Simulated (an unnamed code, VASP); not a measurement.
**Cross-check of HfTe2 between VASP and the unnamed code**

One calculation is typed for both programs; each brings its own data sets. How far apart do they land? The cell is taken from a series of runs on this material, whose earlier steps may have relaxed, scaled, displaced or heated it; both programs get it as it stands.

Calculated with the unnamed code; plane waves, with VASP 6.6.1 beside it; LDA.

### Step 1. The structure

The cell holds 3 atoms: 1 Hf and 2 Te. Cell: a = 3.688 Å, b = 3.774 Å, c = 31.000 Å, α = 90.0°, β = 90.0°, γ = 119.3°. Vacuum lies along c.

### Step 2. The unnamed code: zone-centre phonons, LDA

The unnamed code runs on its PAW soft_1 files.

Second derivatives magnify differences that forces hide, and they need a tight electronic threshold.

input.yaml

```yaml
crystal:
  lattice:
    - [3.6878632644, 0.0, 0.0]
    - [-1.8439316322, 3.2925600749, 0.0]
    - [0.0, 0.0, 31.0]
  atoms:
    - { symbol: Hf, position: [0.3400582884, 0.6801165769, 0.3225806452] }
    - { symbol: Te, position: [0.6633041891, 0.3266083782, 0.3823704707] }
    - { symbol: Te, position: [0.6633041891, 0.3266083782, 0.2627908197] }
  periodic: [true, true, false]
kpoints:
  mp_grid: { grid: [12, 12, 1] }
hamiltonian:
  xc: lda
  pseudopotentials: { kind: paw, paw: { folder: soft_1 }, xc_functional: pbe }
scf:
  occupations: { method: gaussian, width: 0.02 }
output:
  eigenvalues: true
phonons:
  method: dfpt
```

On the command line:

```bash
dft run input.yaml --threads 4 --pin off --max-ram 16384MiB --backend cpu --events-out ev --progress --plain --runs-dir out
```

Numbers of over 12 decimals in the logs are rounded to 6 here.

The log of the run:

```text
Warning: crystal.symmetry: narrowed to the stabiliser of the run's FFT grids — unitary ops 4 → 2. A phonons.method: dfpt run fills in the rows of the dynamical matrix that it does not solve by its symmetry operations, which is exact only for operations that map its FFT grids onto themselves: filled in by any other, the frequencies could depend on the order in which like atoms are typed, or, by more than the grids' own error, on where the crystal sits among the grids' points. Excluded: 2 operations. The run can therefore solve more perturbations, solve them on more k-points, or both, and cost more. [rest of the remark cut]
Engine: dft, aarch64-unknown-linux-gnu
Pseudopotentials: kind: paw
Pseudopotential: Hf, paw, valence charge 26, recommended cutoff 420 eV (normal), soft_1/Hf.paw
Pseudopotential: Te, paw, valence charge 16, recommended cutoff 420 eV (normal), soft_1/Te.paw
Functional definition: SPW92
  exchange = slater_x
  correlation = pw_c
Crystal: 3 atoms, lattice volume = 376.418 Å³
Basis set: ecut = 420 eV, 7391 PW (Γ), exchange–correlation on 54×54×432 points (8 copies of the dense FFT grid, shifted against one another)
Bands: 35, of which v1, the nominal top of the filled ones, is band 29 counted from 1 (28 counted from 0)
Symmetry: 4 space group operations
k-points: 43 of 144 (irreducible under 2 space group operations, time reversal used)
Non-local potential: Hf, projectors of the file, l = 0: 3, l = 1: 2, l = 2: 2, l = 3: 3
Non-local potential: Te, projectors of the file, l = 0: 2, l = 1: 2, l = 2: 2, l = 3: 1
PAW form: soft (Blöchl's): semilocal exchange-correlation on the pseudo side does not see the compensation charge
PAW frozen core: Hf, regenerated for the run's functional, and the local potential with it (the file was generated under x = pbe(κ = 0.804, μ = 0.219515), c = pbe(β = 0.066725))
PAW frozen core: Te, regenerated for the run's functional, and the local potential with it (the file was generated under x = pbe(κ = 0.804, μ = 0.219515), c = pbe(β = 0.066725))
PAW one-centre angular grid: Hf, 590 points (default); XC on 64 Gauss nodes
PAW one-centre angular grid: Te, 590 points (default); XC on 64 Gauss nodes
Initial density: superposition of atomic densities (neutral atoms: chi_scale 0, normalization atom)
Initial wavefunctions: pseudopotential atomic-orbital guess
Functional: x = slater, c = lda
iter 1 solved again at ethr=1.86e-3 eV; its pass at ethr=3.10e-3 eV (dr2=1.08e0 eV) is discarded
SCF iter   1: F=—  HF=-29134.183168 eV  |F-HF|=—  |Δ(HF+E_count)|=         —  Δρ=1.36e-2  dr2=1.10e0  ethr=1.86e-3  ⟨swp⟩=1.6  Hψ=12038  notcnv=0
preconditioner: auto → LDOS  [insulator: Δε(μ)=0.037 eV  Ē_g=11.195 eV  σ=0.020 eV  W_gap=0.80  n_scr=48 (ndim 8)  ℏωp=10.5 eV  f_vac=0.748  D(μ)=0.63/eV (n_scr^D=4)  ε∞_Penn≈1.9  β→1.0]
SCF iter   2: F=—  HF=-29134.156910 eV  |F-HF|=—  |Δ(HF+E_count)|=   2.63e-2  Δρ=9.34e-3  dr2=1.44e0  ethr=1.86e-3  ⟨swp⟩=4.8  Hψ=4489  notcnv=0  defer=33
SCF iter   3: F=—  HF=-29133.855460 eV  |F-HF|=—  |Δ(HF+E_count)|=   3.01e-1  Δρ=2.84e-3  dr2=7.12e-2  ethr=1.86e-3  ⟨swp⟩=4.1  Hψ=3618  notcnv=0  defer=74
SCF iter   4: F=—  HF=-29133.836244 eV  |F-HF|=—  |Δ(HF+E_count)|=   1.92e-2  Δρ=8.39e-4  dr2=2.59e-3  ethr=1.23e-4  ⟨swp⟩=3.9  Hψ=3546  notcnv=0  defer=69
SCF iter   5: F=—  HF=-29133.836458 eV  |F-HF|=—  |Δ(HF+E_count)|=   2.14e-4  Δρ=4.08e-4  dr2=1.32e-3  ethr=4.46e-6  ⟨swp⟩=3.0  Hψ=3517  notcnv=0  defer=69
SCF iter   6: F=—  HF=-29133.836081 eV  |F-HF|=—  |Δ(HF+E_count)|=   3.77e-4  Δρ=1.67e-4  dr2=9.98e-5  ethr=2.27e-6  ⟨swp⟩=2.9  Hψ=3095  notcnv=0  defer=69
SCF iter   7: F=—  HF=-29133.836094 eV  |F-HF|=—  |Δ(HF+E_count)|=   1.28e-5  Δρ=6.06e-5  dr2=2.04e-5  ethr=1.72e-7  ⟨swp⟩=3.4  Hψ=3210  notcnv=0  defer=69
SCF iter   8: F=—  HF=-29133.836105 eV  |F-HF|=—  |Δ(HF+E_count)|=   1.12e-5  Δρ=1.02e-5  dr2=3.67e-7  ethr=3.52e-8  ⟨swp⟩=3.0  Hψ=2402  notcnv=0  defer=69
SCF iter   9: F=—  HF=-29133.836185 eV  |F-HF|=—  |Δ(HF+E_count)|=   7.99e-5  Δρ=4.83e-6  dr2=8.66e-8  ethr=6.33e-10  ⟨swp⟩=3.3  Hψ=3342  notcnv=0  defer=69
SCF iter  10: F=—  HF=-29133.836185 eV  |F-HF|=—  |Δ(HF+E_count)|=   6.57e-8  Δρ=1.51e-6  dr2=8.42e-9  ethr=1.49e-10  ⟨swp⟩=2.9  Hψ=2559  notcnv=0  defer=69
SCF iter  11: F=—  HF=-29133.836185 eV  |F-HF|=—  |Δ(HF+E_count)|=   9.85e-9  Δρ=6.03e-7  dr2=1.27e-9  ethr=1.45e-11  ⟨swp⟩=3.8  Hψ=3486  notcnv=0  defer=69
SCF iter  12: F=—  HF=-29133.836185 eV  |F-HF|=—  |Δ(HF+E_count)|=   1.72e-9  Δρ=1.81e-7  dr2=2.11e-10  ethr=2.19e-12  ⟨swp⟩=2.7  Hψ=2902  notcnv=0  defer=69
SCF iter  13: F=—  HF=-29133.836185 eV  |F-HF|=—  |Δ(HF+E_count)|=   2.04e-9  Δρ=6.15e-8  dr2=2.77e-11  ethr=1.00e-12  ⟨swp⟩=3.7  Hψ=3148  notcnv=0  defer=69
SCF iter  14: F=-29133.836185 eV  HF=-29133.836185 eV  |F-HF|=7.28e-12  |Δ(HF+E_count)|=  6.26e-10  Δρ=1.77e-8  dr2=7.56e-13  ethr=1.00e-12  ⟨swp⟩=21.6  Hψ=10759  notcnv=0
SCF 1 converged in 14 iterations: F = -29133.836185 eV  dr2 = 7.56e-13
  greatest PAW one-centre occupation: 0.999 electrons in one spin orbital (limit 2), on the Te atom at site 2 (counted from 0), in its partial waves of l = 2
DFPT response loops at Γ: preconditioner auto → none (partly filled bands, converged f_vac=0.753); β = 0.50; Broyden in place of MSR1
SCF converged after 14 iterations
Free energy (F): -29133.836185 eV
Harris-Foulkes:  -29133.836185 eV  (|F-HF|=7.28e-12)
Internal energy: -29133.835782 eV  (E = F + TS)
E sigma→0 (E₀):  -29133.835983 eV
Entropy (-TS):   -0.000403 eV (-0.134 meV/atom)
Fermi energy:    -5.312938 eV
--- Per-component energies (eV) ---
  E_band       = -1577.860061
  E_kinetic    = 757.459907
  E_local      = -162396.445419  (includes V_loc(G=0)·N_el)
  E_nonlocal   = 217.991796
  E_hartree    = 80585.143497
  E_xc         = -508.187423
  E_vxc        = -460.002782  (∫ρ·V_xc dr)
  E_paw        = -16494.343698  (= ΣΔE_a)
  E_vpaw       = -867.150903  (= ΣTr[D̂ρ^β])
  E_aug_tail   = 0.000270  (compensation charges beyond the density's cutoff)
  E_ewald      = 68700.730916
  E_core_change = 3.814372  (= ΣΔE_core)
  E_smearing   = -0.000403  (= −TS)
  E_closure    = -0.000000  (closes the sum)
  Σ components = -29133.836185   (vs F -29133.836185, Δ=0.00e0)
--- Band table (eV; the first three rows and the last of 43) ---
  k-point 0: bands = [... 25 lower, -6.3930, -6.2014, -5.5727, -5.0783, -4.3595, -2.0706, -2.0047, -1.7588 (-1.7588°), ... 2 higher]
  k-point 1: bands = [... 25 lower, -6.7255, -6.1445, -5.7064, -5.2495, -4.4113, -2.3651, -1.9285, -1.8135 (-1.8134°), ... 2 higher]
  k-point 2: bands = [... 25 lower, -7.1002, -6.0302, -5.9923, -5.6356, -4.6407, -2.6672, -2.0301, -1.8871, ... 2 higher]
  k-point 42: bands = [... 25 lower, -8.1964, -7.5714, -7.5685, -6.2373, -4.6993, -2.4828, -1.7486, -1.6128, ... 2 higher]
  ° read free of the cell's end (the report's vacuum.weakly_bound_levels)
--- Phonons (Γ-DFPT): 9 representative perturbations + reference, on 43 of 144 k-points (Σ response iterations 40) ---
  ASR residual: 5.374e-5 → 0.000e0 eV/Å²; symmetrization residual: 2.668e-5 eV/Å²
  The last average, over the group as it would stand without the narrowing to the FFT grids, took up to 6.999e-5 eV/Å² of the zone centre's force constants
  ASR residual per site (eV/Å²): 5.37e-5 4.88e-5 4.25e-5
  Γ frequencies (cm⁻¹): 0.00 0.00 0.00 58.77 75.09 104.61 135.26 158.69 178.23
  non-analytic LO–TO correction: not included (Born effective charges unavailable; polar crystals: no LO–TO splitting at Γ)
```

It took 2.6 min on 4 threads of Arm Neoverse V2, shared host; peak memory 1.9 GiB.

The column dr2 measures how far the density is from self-consistency, as an energy; F and HF (Harris–Foulkes) agree once it is small.

[end of part 1 of 2]

[Lines on the potential files, build, host, timing and source positions are cut from VASP's logs without a mark.]

[Logs are printed without paths, hosts, clocks, repeated set-up lines and the standing remarks that a program may print on its own settings, such as how far it seeks lower states.]

[Hosts, paths, dates, database ids (printed as entryN), source tags and the programs' standing remarks are cut or masked in the printed files.]

[VASP runs that did not converge can be left out without a line of their own.]
